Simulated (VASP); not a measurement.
Output of a VASP run:

OSZICAR:
```
       N       E                     dE             d eps       ncg     rms          rms(c)
DAV:   1    -0.102526822825E+03   -0.10253E+03   -0.20216E-05  1864   0.512E-02    0.562E-03
DAV:   2    -0.102526822985E+03   -0.16024E-06   -0.13513E-05  1906   0.159E-02    0.285E-03
DAV:   3    -0.102526822632E+03    0.35326E-06   -0.66215E-07  1152   0.674E-03    0.175E-03
DAV:   4    -0.102526822270E+03    0.36223E-06   -0.11148E-06  1152   0.105E-02
   1 F= -.10252682E+03 E0= -.10252682E+03  d E =-.178037E-19
```

**OUTCAR**
```
------------------------ aborting loop because EDIFF is reached ----------------------------------------
  FORCE on cell =-STRESS in cart. coord.  units (eV):
  Direction    XX          YY          ZZ          XY          YZ          ZX
  --------------------------------------------------------------------------------------
  Total       -8.6999745     -2.3267410     -4.1857051      0.0000000      0.0000000      0.0000000
  in kB      -24.0665384     -6.4364098    -11.5788194      0.0000000      0.0000000      0.0000000
  external PRESSURE =     -14.0272558 kB  Pullay stress =       0.0000000 kB
  volume of cell :      579.18
      direct lattice vectors                 reciprocal lattice vectors
     3.903561990  0.000000000  0.000000000     0.256176283  0.000000000  0.000000000
     0.000000000  5.520470344  0.000000000     0.000000000  0.181143986  0.000000000
     0.000000000  0.000000000 26.876813288     0.000000000  0.000000000  0.037206792
 POSITION                                       TOTAL-FORCE (eV/Angst)
 -----------------------------------------------------------------------------------
      0.00000      0.00000      8.72109         0.000000      0.000000      0.025673
      1.95178      2.76024     10.39863         0.000000      0.000000      0.014243
      0.00000      0.00000     12.50828         0.000000      0.000000      0.002775
      1.95178      2.76024     14.36853         0.000000      0.000000     -0.002775
      0.00000      0.00000     16.47818         0.000000      0.000000     -0.014243
      1.95178      2.76024     18.15573         0.000000      0.000000     -0.025673
      1.95178      1.30758      8.53611         0.000000      0.011201      0.017175
      0.00000      1.38719     10.52051         0.000000     -0.006514      0.012318
      0.00000      4.13328     10.52051         0.000000      0.006514      0.012318
      1.95178      4.21289      8.53611         0.000000     -0.011201      0.017175
      1.95178      1.38186     12.44593         0.000000     -0.012284      0.004522
      0.00000      1.37838     14.43088         0.000000      0.012284     -0.004522
      0.00000      4.14209     14.43088         0.000000     -0.012284     -0.004522
      1.95178      4.13861     12.44593         0.000000      0.012284      0.004522
      1.95178      1.37305     16.35630         0.000000      0.006514     -0.012318
      0.00000      1.45266     18.34071        -0.000000     -0.011201     -0.017175
      0.00000      4.06781     18.34071         0.000000      0.011201     -0.017175
      1.95178      4.14742     16.35630         0.000000     -0.006514     -0.012318
 -----------------------------------------------------------------------------------
    total drift:                                0.000000      0.000000      0.000000
  FREE ENERGIE OF THE ION-ELECTRON SYSTEM (eV)
  ---------------------------------------------------
  free  energy   TOTEN  =      -102.5268222700 eV

  energy  without entropy=     -102.5268222700  energy(sigma->0) =     -102.52682227

 total charge

# of ion       s       p       d       tot
------------------------------------------
    1        2.020   5.860   0.220   8.100
    2        2.018   5.863   0.199   8.080
    3        2.018   5.865   0.202   8.085
    4        2.018   5.865   0.202   8.085
    5        2.018   5.863   0.199   8.080
    6        2.020   5.860   0.220   8.100
    7        1.746   4.369   0.000   6.115
    8        1.747   4.392   0.000   6.139
    9        1.747   4.392   0.000   6.139
   10        1.746   4.369   0.000   6.115
   11        1.746   4.386   0.000   6.132
   12        1.746   4.386   0.000   6.132
   13        1.746   4.386   0.000   6.132
   14        1.746   4.386   0.000   6.132
   15        1.747   4.392   0.000   6.139
   16        1.746   4.369   0.000   6.115
   17        1.746   4.369   0.000   6.115
   18        1.747   4.392   0.000   6.139
--------------------------------------------------
tot         33.072  87.765   1.241 122.077
```
(Selected blocks of OUTCAR.)

POSCAR:
```
CaF2(110) slab
1
    3.9035619899     0.0000000000     0.0000000000
    0.0000000000     5.5204703438     0.0000000000
    0.0000000000     0.0000000000    26.8768132878
Ca F
6 12
Direct
  0.0000000000   0.0000000000   0.3244837166
  0.5000000000   0.5000000000   0.3868997761
  0.0000000000   0.0000000000   0.4653930323
  0.5000000000   0.5000000000   0.5346069677
  0.0000000000   0.0000000000   0.6131002239
  0.5000000000   0.5000000000   0.6755162834
  0.5000000000   0.2368599344   0.3176011755
  0.0000000000   0.2512806132   0.3914345023
  0.0000000000   0.7487193868   0.3914345023
  0.5000000000   0.7631400656   0.3176011755
  0.5000000000   0.2503153384   0.4630731536
  0.0000000000   0.2496846616   0.5369268464
  0.0000000000   0.7503153384   0.5369268464
  0.5000000000   0.7496846616   0.4630731536
  0.5000000000   0.2487193868   0.6085654977
  1.0000000000   0.2631400656   0.6823988245
  0.0000000000   0.7368599344   0.6823988245
  0.5000000000   0.7512806132   0.6085654977
```

Q: Write an INCAR and KPOINTS that could have produced this output.

A: Several could match; the one computed here: the input of the run itself, PBE GGA, plane waves, VASP's PBE PAW potentials (set 64).

KPOINTS:
```
Regular mesh
0
G
  5 4 1
0 0 0
```

### INCAR
```
LVHAR  =  .TRUE.
LCHARG  =  .FALSE.
LDIPOL  =  .TRUE.
ENCUT  =  450   ! plane-wave cut-off (eV)
LASPH  =  .TRUE.
LORBIT  =  11   ! lm-projected
EDIFF  =  1E-6
GGA  =  PE   ! PBE
DIPOL  =  0.5 0.5 0.5
IDIPOL  =  3
SYSTEM  =  CaF2(110) slab
ALGO  =  Normal   ! blocked Davidson
SIGMA  =  0.05
LREAL  =  Auto
PREC  =  Normal
LWAVE  =  .FALSE.
ISMEAR  =  0   ! Gaussian
NELM  =  100   ! most electronic steps
NELMIN  =  4
```

POTCAR, in this order: Ca_sv F (PBE.64 set). Program: vasp_std. Read from the step before: WAVECAR.

At this cut-off the stress carries a Pulay error, which pulls relaxed volumes low.

The cell is a thin slab with vacuum, built from CaF2 (fluorite): (110) face.
